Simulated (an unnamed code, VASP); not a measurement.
# H2C5 (C(110) slab, H on both faces): VASP beside the unnamed code

One calculation is typed for both programs; each brings its own data sets. How far apart do they land? The cell is taken from a series of runs on this material, whose earlier steps may have relaxed, scaled, displaced or heated it; both programs get it as it stands.

Program: the unnamed code. Level of theory: plane waves, with VASP 6.6.1 beside it; LDA. Results are calculated unless marked as measured.

## 1. Set-up

The cell holds 210 atoms: 150 C and 60 H. Cell: a = 12.611 Å, b = 10.701 Å, c = 16.824 Å, α = 90.0°, β = 90.0°, γ = 90.0°. It derives from C (diamond-structure). As first built, before any earlier steps moved the atoms or strained the cell (in the runner's words): diamond-structure C (a = 3.567 A), (110) slab of 5 atomic planes, 5 x 3 surface cells, H on the broken bonds of both faces; displaced by a Gaussian of 0.02 A. Vacuum lies along c.

## 2. VASP: single point, LDA

With cell and atoms fixed, the geometry can't cause a difference; cores, projectors, grids and the points listed under the comparison can.

Lines of VASP's logs that name or quote its potential files are left out.

Input file INCAR:

```
SYSTEM = H2C5
PREC = Accurate
ENCUT = 520
EDIFF = 1E-06
NELM = 120
ISMEAR = -1
SIGMA = 0.05
LREAL = Auto
ALGO = Normal
GGA = PW92
NBANDS = 477
LORBIT = 11
LWAVE = .FALSE.
LCHARG = .FALSE.
ISIF = 2
LASPH = .TRUE.
GGA_COMPAT = .FALSE.
EFERMI = MIDGAP
```

Input file POSCAR:

```
H2C5
1.0
   12.6112490000      0.0000000000      0.0000000000
    0.0000000000     10.7010000000      0.0000000000
    0.0000000000      0.0000000000     16.8244620000
C H
150 60
Direct
    0.9000510000      0.1654790000      0.3490070000
    0.0011360000      0.0839760000      0.3501930000
    0.9996760000      0.9998850000      0.4257400000
    0.9026090000      0.2510540000      0.4252170000
    0.8975080000      0.1680720000      0.5014120000
    0.9994990000      0.0857100000      0.5002910000
    0.9988160000      0.0018900000      0.5749360000
    0.8994670000      0.2478590000      0.5763630000
    0.9011000000      0.1690210000      0.6502980000
    0.0005400000      0.0831920000      0.6494300000
    0.1004450000      0.1660230000      0.3521110000
    0.1997020000      0.0853390000      0.3504110000
    0.1993750000      0.0017370000      0.4256220000
    0.1017150000      0.2475190000      0.4231960000
    0.1017290000      0.1706120000      0.5014780000
    0.1992360000      0.0845540000      0.4998130000
    0.2026790000      0.9995770000      0.5753470000
    0.1007830000      0.2541340000      0.5763440000
    0.0985700000      0.1681400000      0.6514670000
    0.2018040000      0.0839100000      0.6482110000
    0.8999140000      0.5007300000      0.3500310000
    0.0012950000      0.4167700000      0.3495130000
    0.9991290000      0.3319090000      0.4242850000
    0.9012250000      0.5867290000      0.4237770000
    0.9025840000      0.4977620000      0.4983830000
    0.9984590000      0.4180100000      0.4993190000
    0.0024790000      0.3386600000      0.5751820000
    0.9007460000      0.5847780000      0.5779480000
    0.8981280000      0.4963650000      0.6487900000
    0.9978840000      0.4184210000      0.6508820000
[... 174 atom lines left out ...]
    0.5020670000      0.8930290000      0.7033500000
    0.5984420000      0.6928900000      0.7040500000
    0.7036560000      0.8946420000      0.3003110000
    0.8003020000      0.6969290000      0.2954200000
    0.7011660000      0.8907260000      0.7026610000
    0.8001580000      0.6952530000      0.7013900000
```

Input file KPOINTS:

```
Automatic mesh
0
Gamma
1 1 1
0 0 0
```

PAW data sets: C and H (LDA family, release 64).

Command:

```console
> export OMP_NUM_THREADS=3
> mpirun -np 1 vasp_gam
```

The log of the run:

```text
[banner, memory and clock lines left out]
running    1 mpi-ranks, on    1 nodes
[...]
Offloading initialized ...    1 GPUs detected
[...]
|                                                                             |
|               ----> ADVICE to this user running VASP <----                  |
|                                                                             |
|     You enforced a specific xc type in the INCAR file but a different       |
|     [... a line on the potential file left out ...]
|     I HOPE YOU KNOW WHAT YOU ARE DOING!                                     |
|                                                                             |

 LDA part: xc-table for (Slater(with rela. corr.)+PW92), standard interpolation
 POSCAR, INCAR and KPOINTS ok, starting setup
[...]
entering main loop
       N       E                     dE             d eps       ncg     rms          rms(c)
DAV:   1     0.600408155930E+04    0.60041E+04   -0.34624E+05   970   0.131E+03
DAV:   2    -0.106100041235E+04   -0.70651E+04   -0.66749E+04  1348   0.324E+02
DAV:   3    -0.180863175919E+04   -0.74763E+03   -0.74000E+03  1220   0.108E+02
DAV:   4    -0.183435429334E+04   -0.25723E+02   -0.25620E+02  1300   0.222E+01
[...]
DAV:  21    -0.173087066738E+04   -0.15267E-04   -0.63004E-07   804   0.969E-04    0.657E-04
DAV:  22    -0.173087067123E+04   -0.38523E-05   -0.27750E-07   844   0.760E-04    0.668E-04
DAV:  23    -0.173087067219E+04   -0.96633E-06   -0.73481E-08   796   0.402E-04
   1 F= -.17308707E+04 E0= -.17308707E+04  d E =-.133314E-08
```

Parts of OUTCAR (step 2):

```text
  FREE ENERGIE OF THE ION-ELECTRON SYSTEM (eV)
  ---------------------------------------------------
  free  energy   TOTEN  =     -1730.8706721950 eV

  energy  without entropy=    -1730.8706721936  energy(sigma->0) =    -1730.87067219
```

## 3. The unnamed code: single point, LDA

The unnamed code runs on its PAW soft_1 files.

The same cell, functional (in two slightly different forms), mesh and smearing now go to the unnamed code, which takes its cutoff from its data sets.

Input file input.yaml:

```yaml
crystal:
  lattice:
    - [12.611249442462075, 0.0, 0.0]
    - [0.0, 10.701000000000002, 0.0]
    - [0.0, 0.0, 16.824462323407275]
  atoms:
    - { symbol: C, position: [0.9000508523627138, 0.1654788308336009, 0.3490073924471376] }
    - { symbol: C, position: [0.0011356142589637693, 0.08397587536040847, 0.35019263583121224] }
    - { symbol: C, position: [0.9996759118498837, 0.9998847542364948, 0.4257398198908415] }
    - { symbol: C, position: [0.9026085410304531, 0.2510537850474924, 0.42521672280947653] }
    - { symbol: C, position: [0.8975083227113309, 0.16807226127760555, 0.5014117804443317] }
    - { symbol: C, position: [0.9994989556211324, 0.08571005331642616, 0.5002908502101331] }
    - { symbol: C, position: [0.998816413161407, 0.0018900222356656087, 0.5749357485777287] }
    - { symbol: C, position: [0.89946743196476, 0.24785870498309234, 0.5763625098774964] }
    - { symbol: C, position: [0.9010999341788027, 0.16902126420616245, 0.6502978642635107] }
    - { symbol: C, position: [0.0005395910621578623, 0.08319167402766507, 0.6494300361162209] }
    - { symbol: C, position: [0.1004446141879468, 0.16602346826969103, 0.35211107395527674] }
    - { symbol: C, position: [0.19970163869914123, 0.08533872327629824, 0.35041095301364367] }
    - { symbol: C, position: [0.1993752816830903, 0.001736921408978128, 0.42562181120668324] }
    - { symbol: C, position: [0.10171530613269568, 0.24751923382127522, 0.4231961791865975] }
    - { symbol: C, position: [0.10172903702176096, 0.17061220269860775, 0.5014775431689147] }
    - { symbol: C, position: [0.19923596339911223, 0.08455392822689088, 0.4998129540228608] }
    - { symbol: C, position: [0.20267911844722405, 0.9995772647758516, 0.5753474993317572] }
    - { symbol: C, position: [0.10078337782546373, 0.25413373114648224, 0.5763443378661508] }
    - { symbol: C, position: [0.0985704822035043, 0.1681401753473866, 0.6514670135195584] }
    - { symbol: C, position: [0.20180397972869438, 0.08390976276169969, 0.6482106176858561] }
    - { symbol: C, position: [0.8999139148062795, 0.5007303249531027, 0.35003127128559713] }
    - { symbol: C, position: [0.0012946418433384555, 0.41677044329180274, 0.34951284282661865] }
    - { symbol: C, position: [0.9991289201968844, 0.3319094577304358, 0.42428453024607365] }
    - { symbol: C, position: [0.9012250358980611, 0.5867290628342685, 0.4237766508927165] }
    - { symbol: C, position: [0.9025840184821478, 0.49776169590226554, 0.49838339516330593] }
    - { symbol: C, position: [0.9984593964872552, 0.4180104290604027, 0.49931947393857595] }
    - { symbol: C, position: [0.0024793153843213865, 0.33865972103212894, 0.5751821310998576] }
    - { symbol: C, position: [0.9007458579643319, 0.5847780560186722, 0.5779477961316227] }
    - { symbol: C, position: [0.8981275127680529, 0.4963647088380593, 0.6487897781820032] }
    - { symbol: C, position: [0.9978840491175718, 0.4184212038549536, 0.6508818065186496] }
    - { symbol: C, position: [0.30266096457149017, 0.16652361207019065, 0.34951675804813437] }
    - { symbol: C, position: [0.39956215893876157, 0.08320700114446868, 0.35098542991368314] }
    - { symbol: C, position: [0.3984134551621261, 0.0012003603850951658, 0.42506394149689464] }
    - { symbol: C, position: [0.2994378114673115, 0.2499508744980631, 0.4234904873915682] }
    - { symbol: C, position: [0.29613788105234784, 0.16848995179192855, 0.4979800428947977] }
    - { symbol: C, position: [0.39957573491756726, 0.0845869187981865, 0.5010091734994105] }
    - { symbol: C, position: [0.39881848951203996, 0.0002583459436050193, 0.5730017534002367] }
    - { symbol: C, position: [0.29889921905017725, 0.25183823305364056, 0.5757490190880713] }
    - { symbol: C, position: [0.2988988797539926, 0.1683281106625456, 0.6497262536015874] }
    - { symbol: C, position: [0.3994821584166017, 0.08360346906011863, 0.6517127535631457] }
    - { symbol: C, position: [0.10133354515559301, 0.5003550795644495, 0.34745173546488706] }
    - { symbol: C, position: [0.19986818823821803, 0.418342108652285, 0.3500311357768868] }
    - { symbol: C, position: [0.2022476004941171, 0.3311475150021382, 0.42587518274966607] }
    - { symbol: C, position: [0.10037387082166206, 0.588814884402847, 0.42540756694876053] }
    - { symbol: C, position: [0.10137929439944093, 0.49996416443516994, 0.4996753799669593] }
    - { symbol: C, position: [0.1995628545807833, 0.4188339332500743, 0.5002177818764726] }
    - { symbol: C, position: [0.1994893881171797, 0.33522630083845245, 0.5747807672809663] }
    - { symbol: C, position: [0.10130546307771425, 0.5815515558391684, 0.5770769332227261] }
    - { symbol: C, position: [0.10168620286989712, 0.4974167022506368, 0.646624476152251] }
    - { symbol: C, position: [0.19792493166776803, 0.41728617969877546, 0.6488485354038972] }
    - { symbol: C, position: [0.8993121156235714, 0.8329809031010637, 0.3492112385590187] }
[... 55 lines left out ...]
    - { symbol: C, position: [0.5974926161945557, 0.4200189600583401, 0.49871069528876616] }
    - { symbol: C, position: [0.5987730897337574, 0.33517086664049317, 0.5760521250125684] }
    - { symbol: C, position: [0.49807895080314896, 0.585812485730933, 0.5757253581246072] }
    - { symbol: C, position: [0.5015104515297321, 0.49984337016189706, 0.649882536451421] }
    - { symbol: C, position: [0.5970340659258899, 0.4164859043763103, 0.6491643273628294] }
    - { symbol: C, position: [0.30057745287344745, 0.8363507871403895, 0.3512126219255895] }
    - { symbol: C, position: [0.4009708921161111, 0.7505600614009189, 0.34855801979919177] }
    - { symbol: C, position: [0.40087284456002065, 0.6689474956063117, 0.4271533824531445] }
    - { symbol: C, position: [0.30096900034446444, 0.9159249857133763, 0.4223781557738487] }
    - { symbol: C, position: [0.2986521723321537, 0.83153827089647, 0.49911081089558135] }
    - { symbol: C, position: [0.3983928661656118, 0.7474753831877208, 0.5000138275220636] }
    - { symbol: C, position: [0.39600141160920915, 0.6721537630249782, 0.5753791851156104] }
    - { symbol: C, position: [0.3009610743767206, 0.9181897206338363, 0.5740831196619418] }
    - { symbol: C, position: [0.29784630988193667, 0.8327881191522692, 0.6492202454025644] }
    - { symbol: C, position: [0.40136013938826426, 0.7522137395467356, 0.6490283857844743] }
    - { symbol: C, position: [0.7002075669646511, 0.4966568510754847, 0.3496852947741406] }
    - { symbol: C, position: [0.8002429897685374, 0.41836797064598197, 0.34962586635085086] }
    - { symbol: C, position: [0.7986699002529647, 0.3317413820919003, 0.42511021141309063] }
    - { symbol: C, position: [0.6996520538726623, 0.5842429655467724, 0.426324652797347] }
    - { symbol: C, position: [0.6977353703466685, 0.5002105679901021, 0.5006689429285462] }
    - { symbol: C, position: [0.8015457865864586, 0.4175676999593584, 0.502578334237865] }
    - { symbol: C, position: [0.8003182069533441, 0.33146409776101693, 0.575014849591256] }
    - { symbol: C, position: [0.6990845822682508, 0.5840289623366737, 0.5753705603881581] }
    - { symbol: C, position: [0.6966511588369234, 0.49953254425539345, 0.6485944472472637] }
    - { symbol: C, position: [0.7991502879374174, 0.41579524929785405, 0.6493965093497892] }
    - { symbol: C, position: [0.49924892862626363, 0.8327218703364954, 0.3520949650290001] }
    - { symbol: C, position: [0.6000335263273233, 0.7491857792623831, 0.3501786521716255] }
    - { symbol: C, position: [0.6002640479982247, 0.6641926358523964, 0.42700043856386194] }
    - { symbol: C, position: [0.4983751810041832, 0.9175840927933893, 0.4249253703221654] }
    - { symbol: C, position: [0.497906202235795, 0.8346265504773791, 0.4996958805771627] }
    - { symbol: C, position: [0.6017453868735683, 0.7502149725364716, 0.49797311664309163] }
    - { symbol: C, position: [0.6013889034692597, 0.6668592342632683, 0.5754844712886614] }
    - { symbol: C, position: [0.4995092467024876, 0.9188302696840749, 0.5734309910577287] }
    - { symbol: C, position: [0.4991462631902729, 0.8376373967130353, 0.6485528692440673] }
    - { symbol: C, position: [0.6006649853300123, 0.7494087073118019, 0.6516791969907226] }
    - { symbol: C, position: [0.7004969432807103, 0.8339210079028331, 0.34939363344361757] }
    - { symbol: C, position: [0.7985691570363396, 0.7521424942973305, 0.3481200292922879] }
    - { symbol: C, position: [0.7973684248334587, 0.6679766548002736, 0.42499767812288947] }
    - { symbol: C, position: [0.6981836573057018, 0.9147289662754527, 0.425572667013111] }
    - { symbol: C, position: [0.7007818558031934, 0.8342827610585148, 0.49796489001083816] }
    - { symbol: C, position: [0.798740386751557, 0.7486030061498363, 0.49932158286728057] }
    - { symbol: C, position: [0.7989658478673005, 0.6662385955757075, 0.5751372048501773] }
    - { symbol: C, position: [0.6977428388233902, 0.9150372667400481, 0.5759736198228695] }
    - { symbol: C, position: [0.6992736851566539, 0.8362020841182245, 0.6504564242578854] }
    - { symbol: C, position: [0.8011278972071318, 0.7493793363377003, 0.6520210000340257] }
    - { symbol: H, position: [0.8986463416043491, 0.22745839843585935, 0.2997004160389193] }
    - { symbol: H, position: [0.9983177721437263, 0.02578820834976024, 0.2958144410081403] }
    - { symbol: H, position: [0.8993604838808968, 0.22777824126444887, 0.7023515599390338] }
    - { symbol: H, position: [0.9991725646649015, 0.02617113221738426, 0.7018312381882655] }
    - { symbol: H, position: [0.10071592298711299, 0.22233439097964283, 0.29874233019028756] }
    - { symbol: H, position: [0.19951764535471433, 0.026145128464248896, 0.29706326345290973] }
    - { symbol: H, position: [0.10062278806185046, 0.22726886537424998, 0.7031884906572196] }
    - { symbol: H, position: [0.20139504118071205, 0.02526127915364701, 0.7035611087906111] }
    - { symbol: H, position: [0.8990532069352513, 0.5634230243790965, 0.2967755635212687] }
    - { symbol: H, position: [0.9998404540140862, 0.3596027284201395, 0.30109062650959373] }
    - { symbol: H, position: [0.9000492036191046, 0.560937256292626, 0.7021214897651892] }
    - { symbol: H, position: [0.9962905007664539, 0.3601761231518504, 0.7039301784279073] }
    - { symbol: H, position: [0.3015824283207159, 0.22399415134705628, 0.29883840097581027] }
    - { symbol: H, position: [0.4022667722525408, 0.023221329757929003, 0.2975589008159183] }
    - { symbol: H, position: [0.2964835039131502, 0.22778662643046493, 0.7023463334683177] }
    - { symbol: H, position: [0.3992795048962014, 0.026033905910813285, 0.7016950818215907] }
    - { symbol: H, position: [0.10310736127677486, 0.5591207998699144, 0.296285603204998] }
    - { symbol: H, position: [0.20149378247624405, 0.3577206810081277, 0.2975572033844052] }
    - { symbol: H, position: [0.10194197268152116, 0.5620809856741572, 0.7031177020344237] }
    - { symbol: H, position: [0.20248548449210685, 0.3569421575251984, 0.7010380904903141] }
    - { symbol: H, position: [0.9020531411990078, 0.8927088213711912, 0.2962073421773251] }
    - { symbol: H, position: [0.0007849973274132513, 0.6888777600156849, 0.29798502703184926] }
    - { symbol: H, position: [0.8959676021844122, 0.8937063672405358, 0.7036451945913357] }
    - { symbol: H, position: [0.003102026197788147, 0.695070868348593, 0.7033318149411752] }
    - { symbol: H, position: [0.49910012613696225, 0.22463962916803693, 0.29465998188292275] }
    - { symbol: H, position: [0.600615753101664, 0.024548860084035295, 0.2971382590725237] }
    - { symbol: H, position: [0.4987032550606244, 0.22847988201804842, 0.700912139077887] }
    - { symbol: H, position: [0.5989584871942172, 0.022696349998228203, 0.7041180312494683] }
    - { symbol: H, position: [0.29979656199709515, 0.5582167111796715, 0.2990138457596003] }
    - { symbol: H, position: [0.40035437150665315, 0.357285473698656, 0.2983292333101915] }
    - { symbol: H, position: [0.29942507563394816, 0.5595757949789276, 0.7034206574680248] }
    - { symbol: H, position: [0.4010665671315129, 0.3621718449192324, 0.7026093340900756] }
    - { symbol: H, position: [0.10168267112753596, 0.894387852889023, 0.299305159580127] }
    - { symbol: H, position: [0.20150094033692267, 0.6926313292269283, 0.299008065709538] }
    - { symbol: H, position: [0.09951229983022716, 0.8920078160649114, 0.7021324413292332] }
    - { symbol: H, position: [0.1989222880816238, 0.6913303392698488, 0.7034184114491805] }
    - { symbol: H, position: [0.6976693178332602, 0.225687695123481, 0.2963286481255994] }
    - { symbol: H, position: [0.7976121367322081, 0.024606448837169833, 0.2977206737796959] }
    - { symbol: H, position: [0.6996866372617778, 0.22465294527594137, 0.703248921018731] }
    - { symbol: H, position: [0.7998233539072879, 0.02493267546735632, 0.7015154337111477] }
    - { symbol: H, position: [0.5011607440019814, 0.5578824422398119, 0.2970097953143019] }
    - { symbol: H, position: [0.6012150468869829, 0.35813804637171903, 0.2956935082018995] }
    - { symbol: H, position: [0.5017286548981211, 0.5613419038726968, 0.7050005075263381] }
    - { symbol: H, position: [0.5977124192498229, 0.3574307347789437, 0.7035034264052915] }
    - { symbol: H, position: [0.297736024288446, 0.8926640503795518, 0.2999109342649365] }
    - { symbol: H, position: [0.40081905254088157, 0.6902454574773964, 0.29736096333396134] }
    - { symbol: H, position: [0.29904817826099306, 0.89334533316485, 0.7027928456748097] }
    - { symbol: H, position: [0.4024522811596644, 0.6888978910931028, 0.7026266206769363] }
    - { symbol: H, position: [0.6988036660181915, 0.5621287186590206, 0.29757010235976616] }
    - { symbol: H, position: [0.8010849162343946, 0.3570345283357092, 0.297409261855414] }
    - { symbol: H, position: [0.6973219336658444, 0.5601596551814939, 0.7021341861289523] }
    - { symbol: H, position: [0.8011391384661689, 0.36230243252096367, 0.7027269626968006] }
    - { symbol: H, position: [0.5001755882605281, 0.8937384797592053, 0.29762335964488573] }
    - { symbol: H, position: [0.6026484953694013, 0.6909364487990691, 0.2973473869669025] }
    - { symbol: H, position: [0.5020665844705677, 0.8930290685574137, 0.7033496055951648] }
    - { symbol: H, position: [0.5984420003152232, 0.6928898743437953, 0.7040501622563159] }
    - { symbol: H, position: [0.7036560055556415, 0.8946415466846771, 0.3003105801255389] }
    - { symbol: H, position: [0.8003024550314491, 0.696929023354295, 0.29542006484748184] }
    - { symbol: H, position: [0.7011662313005849, 0.8907258815923876, 0.7026613146581846] }
    - { symbol: H, position: [0.8001575669428783, 0.6952532481148147, 0.7013897351223789] }
kpoints:
  mp_grid:
    grid: [1, 1, 1]
hamiltonian:
  xc: lda
  pseudopotentials:
    kind: paw
    xc_functional: pbe
    paw:
      folder: "./paw"
scf:
  occupations:
    method: fermi_dirac
    width: 0.05
output:
  forces: true
  eigenvalues: true
```

Command:

```console
> python sizes.py
```

This run, without the script's others, took 30 s on 4 threads of Arm Neoverse V2, shared host.

(Continued in part 2 of 2.)

[Lines on the potential files, build, host, timing and source positions are cut from VASP's logs without a mark.]

[Logs are printed without paths, hosts, clocks, repeated set-up lines and the standing remarks that a program may print on its own settings, such as how far it seeks lower states.]

[Hosts, paths, dates, database ids (printed as entryN), source tags and the programs' standing remarks are cut or masked in the printed files.]

[VASP runs that did not converge can be left out without a line of their own.]
